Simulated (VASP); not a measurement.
Consider the following.

```
CELL_PARAMETERS angstrom
      0.00000     2.57283     2.57283
      2.57283     0.00000     2.57283
      2.57283     2.57283     0.00000
ATOMIC_POSITIONS crystal
  Eu 0.00000 0.00000 0.00000
  O  0.50000 0.50000 0.50000
```

Computed with PBE GGA, VASP's PBE PAW potentials (set 64) (plane waves; VASP). Settings: 400 eV cut-off, 9×9×9 Γ-centred mesh, Fermi-Dirac smearing of 0.14 eV, potentials Eu O.

The run has a spin-polarised start. Other spin orders were not tried in this run.

Question: Give the spin-up energies of bands 6 to 18 at the high-symmetry points, in eV from the Fermi level.

Answer: 
```tsv
band	Γ	X	U	L	W
6	-4.02	-4.24	-4.91	-6.22	-5.07
7	-4.02	-4.01	-4.47	-5.04	-4.30
8	-4.02	-4.01	-4.31	-5.04	-4.30
9	-0.90	-1.47	-0.87	-0.79	-0.77
10	-0.55	-0.70	-0.71	-0.73	-0.77
11	-0.49	-0.64	-0.67	-0.73	-0.64
12	-0.49	-0.62	-0.62	-0.53	-0.64
13	-0.49	-0.62	-0.59	-0.53	-0.55
14	-0.19	-0.55	-0.54	-0.52	-0.53
15	-0.19	-0.30	-0.43	-0.49	-0.53
16	-0.19	-0.30	0.54	2.08	1.71
17	1.48	3.23	3.56	4.18	1.71
18	1.48	5.54	4.22	4.18	4.06
```

Question: Give the spin-down energies of bands 6 to 18 at the high-symmetry points, in eV from the Fermi level.

Answer: 
```
band      Γ      X      U      L      W
----  -----  -----  -----  -----  -----
6     -3.94  -4.00  -4.72  -5.93  -4.99
7     -3.94  -3.89  -4.39  -4.99  -4.08
8     -3.94  -3.89  -4.08  -4.99  -4.08
9      0.47  -0.41   1.02   2.87   2.13
10     2.55   3.90   3.47   3.44   2.13
11     2.55   3.99   3.91   3.88   4.04
12     2.55   4.11   4.04   3.88   4.04
13     3.43   4.11   4.14   4.26   4.16
14     4.38   4.17   4.23   4.26   4.22
15     4.38   4.23   4.35   4.26   4.24
16     4.38   4.44   4.42   4.39   4.64
17     4.43   4.44   5.21   5.30   4.64
18     4.44   6.78   5.27   5.30   5.09
```

It has no gap at this level: it comes out as a metal or semimetal.

The structure comes from a computed database's EuO entry; how it stands against other phases isn't given here. The cell was not relaxed at this level.
